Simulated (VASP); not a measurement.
A convergence study with VASP on Pt$_{3}$Ti (L1_2): a few settings are varied, all else stays as given below, so the limit is that of these other settings. The cell's lengths are 1 % over those of the tabulated start and one atom is moved, so it is off equilibrium.

```
CELL_PARAMETERS angstrom
      3.95920     0.00000     0.00000
      0.00000     3.95920     0.00000
      0.00000     0.00000     3.95920
ATOMIC_POSITIONS crystal
  Ti 0.00000 0.00000 0.00000
  Pt 0.00000 0.50000 0.50000
  Pt 0.50000 0.00000 0.50000
  Pt 0.51531 0.50000 0.00000
```

These are PBE GGA, VASP's PBE PAW potentials (set 64) (plane waves; VASP) values and carry that method's errors. The last row used: ADDGRID = .TRUE., 500 eV cut-off, 9×9×9 Γ-centred mesh, first-order Methfessel-Paxton smearing of 0.10 eV, potentials Ti_sv Pt.

```
setting                                         E (eV/atom)  pressure (GPa)  largest force (eV/Å)  plane waves
----------------------------------------------  -----------  --------------  --------------------  -----------
ADDGRID = unset, ENCUT = 200, PREC = Low            -7.2820          -35.21                 0.397          413
ADDGRID = unset, ENCUT = 200, PREC = Normal         -7.2820          -35.17                 0.397          413
ADDGRID = .TRUE., ENCUT = 200, PREC = Normal        -7.2819          -35.17                 0.397          413
ADDGRID = .TRUE., ENCUT = 200, PREC = Accurate      -7.2764          -35.18                 0.388          413
ADDGRID = unset, ENCUT = 300, PREC = Low            -7.3855           -2.55                 0.410          748
ADDGRID = unset, ENCUT = 300, PREC = Normal               …           -2.53                 0.410          748
ADDGRID = .TRUE., ENCUT = 300, PREC = Normal        -7.3851           -2.53                 0.410          748
ADDGRID = .TRUE., ENCUT = 300, PREC = Accurate      -7.3851           -2.53                 0.410          748
ADDGRID = unset, ENCUT = 400, PREC = Low            -7.3833           -2.23                 0.414         1141
ADDGRID = unset, ENCUT = 400, PREC = Normal         -7.3830           -2.21                 0.413         1141
ADDGRID = .TRUE., ENCUT = 400, PREC = Normal        -7.3830           -2.21                 0.413         1141
ADDGRID = .TRUE., ENCUT = 400, PREC = Accurate      -7.3830           -2.21                 0.413         1141
ADDGRID = unset, ENCUT = 500, PREC = Low                  …               …                 0.413         1588
ADDGRID = unset, ENCUT = 500, PREC = Normal         -7.3844           -2.08                 0.412         1588
ADDGRID = .TRUE., ENCUT = 500, PREC = Normal        -7.3844           -2.08                 0.412         1588
ADDGRID = .TRUE., ENCUT = 500, PREC = Accurate      -7.3844           -2.08                 0.412         1588
```

Q: Complete the blanks.

A: 
- ADDGRID = unset, ENCUT = 500, PREC = Low, E (eV/atom): -7.3847
- ADDGRID = unset, ENCUT = 500, PREC = Low, pressure (GPa): -2.10
- ADDGRID = unset, ENCUT = 300, PREC = Normal, E (eV/atom): -7.3852

Left out are rungs that failed or repeat a setting and relaxations that didn't move; long series are thinned to 24 rows.

The compound is Pt3Ti in the L1_2 structure. The cell was not relaxed at this level, it is distorted from the ideal structure.
